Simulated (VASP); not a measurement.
Consider the following.

```
O48Si23
1.0
    5.00557    -8.66990     0.00000
    5.00557     8.66990     0.00000
    0.00000     0.00000    10.98665
Si O
23 48
Direct
  0.00061   0.23747   0.16734
  0.26092   0.26356   0.99920
  0.23532   0.99935   0.33621
  0.00118   0.23668   0.66775
  0.26386   0.26458   0.50019
  0.23658   0.99933   0.83337
  0.00200   0.74132   0.16551
  0.26405   0.76309   0.99959
  0.23661   0.49999   0.33351
  0.00107   0.73591   0.66770
  0.26328   0.76217   0.50033
  0.23633   0.50031   0.83324
  0.49509   0.22843   0.16111
  0.76567   0.26478   0.99940
  0.73556   0.00024   0.33118
  0.49905   0.23663   0.66712
  0.76187   0.25997   0.50209
  0.73621   0.00018   0.83341
  0.49891   0.73551   0.16680
  0.76091   0.76295   0.99926
  0.49934   0.73644   0.66735
  0.76628   0.76621   0.50398
  0.73641   0.49995   0.83317
  0.13037   0.20724   0.10502
  0.29245   0.42396   0.43835
  0.36538   0.07278   0.22773
  0.42151   0.29194   0.06144
  0.20810   0.13171   0.39485
  0.07685   0.36940   0.27194
  0.13069   0.20704   0.60507
  0.29257   0.42422   0.93848
  0.36883   0.07592   0.72885
  0.42241   0.29153   0.56216
  0.20873   0.13096   0.89555
  0.07606   0.36851   0.77230
  0.13094   0.70903   0.10529
  0.29237   0.92328   0.43920
  0.36834   0.57568   0.22818
  0.42326   0.79278   0.06198
  0.20780   0.63126   0.39458
  0.07621   0.86941   0.27245
  0.13125   0.70640   0.60539
  0.29169   0.92297   0.93927
  0.36860   0.57636   0.72825
  0.42379   0.79240   0.56178
  0.20699   0.63114   0.89521
  0.07630   0.86868   0.77234
  0.63313   0.20759   0.10578
  0.80197   0.43031   0.44337
  0.86908   0.07674   0.22792
  0.92440   0.29353   0.06243
  0.70738   0.13160   0.39430
  0.57551   0.36303   0.27004
  0.63036   0.20682   0.60637
  0.79189   0.42432   0.93925
  0.86857   0.07717   0.72851
  0.92278   0.29035   0.56222
  0.70662   0.13059   0.89571
  0.57644   0.36859   0.77225
  0.63028   0.70818   0.10467
  0.78999   0.92061   0.43571
  0.86702   0.57469   0.23061
  0.92064   0.79067   0.06198
  0.71311   0.63912   0.38901
  0.57535   0.86897   0.27117
  0.63282   0.70912   0.60713
  0.79277   0.92404   0.93816
  0.86847   0.57548   0.72778
  0.92542   0.79323   0.56312
  0.70759   0.63105   0.89477
  0.57642   0.86908   0.77195
```
Cell charge +1.

Calculation: PBE GGA, VASP's PBE PAW potentials (set 64) (plane waves; VASP). Numerical set-up: PREC = Normal, LREAL = Auto, ISYM = 0, NELECT = 379.0, EDIFF = 1E-5, 400 eV cut-off, 1×1×1 Γ-centred mesh, Gaussian smearing of 0.050 eV, potentials Si O. Starting moments (MAGMOM): 71*0.0141. The cell's moment is fixed (NUPDOWN = 1); states of higher spin, which may lie lower for a vacancy with several holes on oxygen, are not compared here.

At this cut-off the stress carries a Pulay error, which pulls relaxed volumes low. The cell is charged, with a uniform compensating background. The supercell is sampled at Γ alone, which is coarse: total energies, pressure and levels can be off, energies of defects by several tenths of an eV.

Question: The ions are relaxed. What does this cell relax into?

Answer: 
```
O48Si23
1.0
    5.00557    -8.66990     0.00000
    5.00557     8.66990     0.00000
    0.00000     0.00000    10.98665
Si O
23 48
Direct
  0.99793   0.23580   0.16719
  0.26220   0.26344   0.00390
  0.23817   0.00158   0.33915
  0.99095   0.24275   0.66538
  0.25453   0.26493   0.49975
  0.24147   0.00236   0.83672
  0.00672   0.74436   0.16281
  0.27198   0.76777   0.99527
  0.23245   0.50037   0.33025
  0.00514   0.73506   0.67499
  0.26210   0.76076   0.50044
  0.23549   0.49774   0.83327
  0.50471   0.23900   0.16735
  0.76214   0.26041   0.99918
  0.73567   0.99264   0.33229
  0.49254   0.24202   0.66648
  0.75222   0.25985   0.49634
  0.73255   0.99869   0.83205
  0.49901   0.73331   0.16549
  0.76275   0.76483   0.99914
  0.49650   0.73142   0.66741
  0.77212   0.76675   0.51168
  0.73620   0.49865   0.83409
  0.13081   0.20690   0.10904
  0.29026   0.42393   0.43311
  0.37764   0.08713   0.23990
  0.42429   0.29569   0.06688
  0.20159   0.12727   0.39953
  0.07098   0.37025   0.27017
  0.11523   0.20953   0.59769
  0.28939   0.42079   0.93917
  0.36474   0.07954   0.72661
  0.41213   0.29998   0.56808
  0.20850   0.12847   0.90177
  0.07300   0.37123   0.77210
  0.13601   0.71687   0.09754
  0.29270   0.92297   0.44217
  0.36447   0.57408   0.22479
  0.42780   0.79512   0.06136
  0.20511   0.63176   0.39325
  0.08183   0.86934   0.27154
  0.12939   0.70399   0.60546
  0.30910   0.93164   0.93682
  0.36864   0.57016   0.72858
  0.42124   0.78700   0.56186
  0.21186   0.63360   0.89254
  0.08033   0.86241   0.78279
  0.63037   0.20415   0.10569
  0.76875   0.40012   0.40372
  0.86809   0.07534   0.22952
  0.92185   0.28805   0.05955
  0.70429   0.11674   0.40326
  0.59362   0.38798   0.26674
  0.61850   0.21217   0.59715
  0.79145   0.42083   0.93843
  0.86085   0.08006   0.72472
  0.91304   0.30514   0.56556
  0.70022   0.12647   0.89565
  0.57492   0.37097   0.77272
  0.62914   0.70493   0.10264
  0.79255   0.91329   0.43451
  0.88563   0.56198   0.21122
  0.92268   0.79930   0.06569
  0.76249   0.63405   0.41382
  0.57510   0.86323   0.27224
  0.62923   0.70276   0.60539
  0.79314   0.92382   0.93475
  0.86849   0.57341   0.72849
  0.93448   0.80898   0.57683
  0.71172   0.63189   0.89596
  0.57342   0.86475   0.77108
```
Cell charge +1. The cell ends with 1.00 μB, on the first 30 sites 0.00 0.00 0.00 0.00 0.00 0.00 -0.01 0.00 0.00 0.00 0.00 0.00 -0.01 0.00 0.00 0.00 0.01 0.00 0.00 0.00 0.00 0.02 0.00 0.00 0.00 0.04 0.05 0.00 0.00 0.00 μB.

Question: How much energy does the relaxation gain?

Answer: The energy (σ→0) changes by -6.3 meV/atom, in 79 ionic steps. This is the gain down to a nearby local minimum. VASP warned that electronic self-consistency was not reached within the allowed iterations at some point in the run, so the gain is less certain if that was the first step.

```csv
step,E(σ→0) (eV),max force (eV/Å),pressure (GPa),volume (Å³)
1,-549.1902,0.524,-5.51,953.59
2,-549.3206,1.039,-5.69,953.59
3,-549.3109,0.781,-5.59,953.59
4,-549.3396,0.426,-5.57,953.59
5,-549.3733,0.551,-5.72,953.59
6,-549.3735,0.540,-5.71,953.59
7,-549.3991,0.385,-5.79,953.59
8,-549.4116,0.289,-5.89,953.59
9,-549.4303,0.258,-5.90,953.59
10,-549.4355,0.277,-5.89,953.59
11,-549.4482,0.266,-5.85,953.59
12,-549.4517,0.279,-5.81,953.59
13,-549.4647,0.195,-5.75,953.59
14,-549.4688,0.186,-5.70,953.59
15,-549.4789,0.215,-5.63,953.59
16,-549.4807,0.216,-5.59,953.59
17,-549.4906,0.144,-5.53,953.59
18,-549.4931,0.175,-5.48,953.59
19,-549.5017,0.203,-5.43,953.59
20,-549.5023,0.222,-5.41,953.59
21,-549.5104,0.155,-5.38,953.59
22,-549.5130,0.219,-5.33,953.59
23,-549.5192,0.193,-5.32,953.59
24,-549.5247,0.242,-5.31,953.59
25,-549.5339,0.124,-5.33,953.59
```

The cell is a supercell with a defect, built from SiO2 (quartz): vac_Si, charge +1.
